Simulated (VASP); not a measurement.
```yaml
crystal:
  lattice:
    - [0.00000, 2.65957, 2.65957]
    - [2.65957, 0.00000, 2.65957]
    - [2.65957, 2.65957, 0.00000]
  atoms:
    - { symbol: Co, position: [0.00000, 0.00000, 0.00000] }
    - { symbol: Si, position: [0.25000, 0.25000, 0.25000] }
    - { symbol: Si, position: [0.75000, 0.75000, 0.75000] }
```

Computed with TPSS meta-GGA, VASP's PBE PAW potentials (set 64) (plane waves; VASP 6.6.1). Run with 520 eV cut-off, 11×11×11 Γ-centred mesh, tetrahedra with Blöchl corrections, potentials Co Si.

Task: The job: CoSi₂ (fluorite), 3 atoms, TPSS, static run, 520 eV, 11×11×11 Γ-centred mesh, followed by bands along six high-symmetry segments of 10 k-points each. Roughly how much core time does it take on a busy server core?

Result: About 4 core-minutes (one run on a shared machine, a rough figure). The time includes the band path. The mesh had 56 irreducible k-points, and the run had 12 bands, up to 1028 plane waves and 21 electronic steps.

The compound is CoSi2 in the fluorite structure. It was relaxed first. The run is not spin-polarised, so no magnetic state was tried. The electron count is odd and the run is not spin-polarised, which forces a metal.
